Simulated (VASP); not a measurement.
Output of a VASP run:

File OSZICAR:
```
       N       E                     dE             d eps       ncg     rms          rms(c)
DAV:   1     0.956836052219E+02    0.95684E+02   -0.76332E+03   942   0.999E+02
DAV:   2    -0.131987535411E+01   -0.97003E+02   -0.92808E+02  1070   0.257E+02
DAV:   3    -0.510228720588E+01   -0.37824E+01   -0.37674E+01  1045   0.520E+01
DAV:   4    -0.512058733116E+01   -0.18300E-01   -0.18298E-01  1010   0.372E+00
DAV:   5    -0.512069036763E+01   -0.10304E-03   -0.10304E-03  1070   0.261E-01    0.770E+00
DAV:   6    -0.482409442843E+01    0.29660E+00   -0.63448E-01  1199   0.125E+01    0.600E+00
DAV:   7    -0.481226819318E+01    0.11826E-01   -0.13160E-01   955   0.302E+00    0.271E+00
DAV:   8    -0.480991685765E+01    0.23513E-02   -0.17232E-02   965   0.190E+00    0.214E-01
DAV:   9    -0.480960139568E+01    0.31546E-03   -0.22456E-03  1050   0.762E-01    0.685E-02
DAV:  10    -0.480959036247E+01    0.11033E-04   -0.16607E-04   950   0.168E-01    0.304E-02
DAV:  11    -0.480959707383E+01   -0.67114E-05   -0.45264E-05   980   0.861E-02    0.208E-02
DAV:  12    -0.480959562717E+01    0.14467E-05   -0.79350E-06   970   0.408E-02    0.623E-03
DAV:  13    -0.480959566852E+01   -0.41347E-07   -0.71526E-07   465   0.642E-03
   1 F= -.48095957E+01 E0= -.48096902E+01  d E =-.480960E+01
```

**OUTCAR**
```
------------------------ aborting loop because EDIFF is reached ----------------------------------------
  FORCE on cell =-STRESS in cart. coord.  units (eV):
  Direction    XX          YY          ZZ          XY          YZ          ZX
  --------------------------------------------------------------------------------------
  Total        0.0029507      0.0029507      0.0029507      0.0000000     -0.0000000      0.0000000
  in kB        0.0815598      0.0815598      0.0815598      0.0000000     -0.0000000      0.0000000
  external PRESSURE =       0.0815598 kB  Pullay stress =       0.0000000 kB
  volume of cell :       57.96
      direct lattice vectors                 reciprocal lattice vectors
     0.000000000  3.071695394  3.071695394    -0.162776557  0.162776557  0.162776557
     3.071695394  0.000000000  3.071695394     0.162776557 -0.162776557  0.162776557
     3.071695394  3.071695394  0.000000000     0.162776557  0.162776557 -0.162776557
  FREE ENERGIE OF THE ION-ELECTRON SYSTEM (eV)
  ---------------------------------------------------
  free  energy   TOTEN  =        -4.8095956685 eV

  energy  without entropy=       -4.8098791521  energy(sigma->0) =       -4.80969016

 reached required accuracy - stopping structural energy minimisation
```
(Selected blocks of OUTCAR.)

### POSCAR
```
HgSe
1
    0.0000000000     3.0716953941     3.0716953941
    3.0716953941     0.0000000000     3.0716953941
    3.0716953941     3.0716953941     0.0000000000
Hg Se
1 1
Direct
  0.0000000000   0.0000000000   0.0000000000
  0.2500000000   0.2500000000   0.2500000000
```

Task: Reconstruct the remaining input files.

Result: One answer among several that fit: the input of the run itself, PBEsol GGA, plane waves, VASP's PBE PAW potentials (set 64).

### INCAR
```
SYSTEM = HgSe
PREC = Accurate
ENCUT = 400
EDIFF = 1E-6
NELM = 100
ALGO = Normal
LREAL = .FALSE.
LASPH = .TRUE.
ISMEAR = 1
SIGMA = 0.1
GGA = PS
LMAXMIX = 6
LWAVE = .FALSE.
LCHARG = .FALSE.
IBRION = 2
ISIF = 3
NSW = 60
EDIFFG = -0.01
```

### KPOINTS
```
Automatic mesh
0
G
9 9 9
```

POTCAR, in this order: Hg Se (PBE.64 set). Program: vasp_std.

The compound is HgSe in the zinc blende structure. It was relaxed first. The start is the result of an earlier pass.
